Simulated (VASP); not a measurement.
Computed with PBE GGA, VASP's PBE PAW potentials (set 64) (plane waves; VASP).

A VASP calculation is set up with these files.

File KPOINTS:
```
Automatic mesh
0
Gamma
9 9 9
0 0 0
```

INCAR:
```
# general
SYSTEM   =  GaAs
PREC     =  Accurate
ENCUT    =  500   # plane-wave cut-off (eV)
LREAL    =  .False.   # projection in real space or not
LASPH    =  .True.

# electronic loop
EDIFF    =  1E-6   # SCF stop (eV)
NELM     =  100   # most electronic steps
ALGO     =  Normal   # blocked Davidson
LMAXMIX  =  4

# smearing
ISMEAR   =  0   # Gaussian
SIGMA    =  0.05   # width (eV)

# functional
GGA      =  PE   # PBE

# ions
IBRION   =  2   # conjugate gradients
NSW      =  40
ISIF     =  3
EDIFFG   =  -0.02   # ionic stop
PSTRESS  =  300

# output
LWAVE    =  .False.
LCHARG   =  .False.
```

POSCAR:
```
GaAs
1.0
  0.0000000000   2.6308515050   2.6308515050
  2.6308515050   0.0000000000   2.6308515050
  2.6308515050   2.6308515050   0.0000000000
Ga As
1 1
direct
  0.0000000000   1.0000000000   1.0000000000
  0.2500000000   0.2500000000   0.2500000000
```

POTCAR, in this order: Ga_d As (PBE.64 set). Program: vasp_std.

The run wrote:

### OSZICAR
```
       N       E                     dE             d eps       ncg     rms          rms(c)
DAV:   1     0.809680407612E+02    0.80968E+02   -0.92680E+03   926   0.204E+03
DAV:   2    -0.186429297106E+01   -0.82832E+02   -0.79818E+02  1020   0.320E+02
DAV:   3    -0.759444610534E+01   -0.57302E+01   -0.56965E+01  1150   0.740E+01
DAV:   4    -0.767757598304E+01   -0.83130E-01   -0.83105E-01  1024   0.972E+00
DAV:   5    -0.767905659573E+01   -0.14806E-02   -0.14806E-02  1110   0.111E+00    0.372E+00
DAV:   6    -0.749997684957E+01    0.17908E+00   -0.26864E-01  1420   0.122E+01    0.230E+00
DAV:   7    -0.746283674795E+01    0.37140E-01   -0.11892E-01  1314   0.334E+00    0.616E-01
DAV:   8    -0.746312049328E+01   -0.28375E-03   -0.12953E-02  1050   0.178E+00    0.207E-01
DAV:   9    -0.746344642546E+01   -0.32593E-03   -0.11565E-03  1066   0.433E-01    0.417E-02
DAV:  10    -0.746348982805E+01   -0.43403E-04   -0.10459E-04  1146   0.177E-01    0.218E-02
DAV:  11    -0.746352487246E+01   -0.35044E-04   -0.55801E-05  1010   0.777E-02    0.284E-03
DAV:  12    -0.746352514754E+01   -0.27508E-06   -0.14570E-06   821   0.257E-02
   1 F= -.64438408E+00 E0= -.64438408E+00  d E =-.644384E+00
```

File OUTCAR:
```
------------------------ aborting loop because EDIFF is reached ----------------------------------------
  FORCE on cell =-STRESS in cart. coord.  units (eV):
  Direction    XX          YY          ZZ          XY          YZ          ZX
  --------------------------------------------------------------------------------------
  Total        6.7866814      6.7866814      6.7866814     -0.0000000     -0.0000000      0.0000000
  in kB      298.5719744    298.5719744    298.5719744     -0.0000000     -0.0000000      0.0000000
  external PRESSURE =      -1.4280256 kB  Pullay stress =     300.0000000 kB
  volume of cell :       36.42
      direct lattice vectors                 reciprocal lattice vectors
     0.000000000  2.630851505  2.630851505    -0.190052536  0.190052536  0.190052536
     2.630851505  0.000000000  2.630851505     0.190052536 -0.190052536  0.190052536
     2.630851505  2.630851505  0.000000000     0.190052536  0.190052536 -0.190052536
  FREE ENERGIE OF THE ION-ELECTRON SYSTEM (eV)
  ---------------------------------------------------
  free  energy   TOTEN  =        -7.4635251475 eV

  energy  without entropy=       -7.4635251475  energy(sigma->0) =       -7.46352515
  enthalpy is  TOTEN    =        -0.6443840805 eV   P V=        6.8191410670

 reached required accuracy - stopping structural energy minimisation
```
(Selected blocks of OUTCAR.)

The compound is GaAs in the zinc blende structure. It was relaxed first under an external pressure of 30 GPa. The zinc blende structure was kept by symmetry: real GaAs turns into a denser phase well below this pressure.
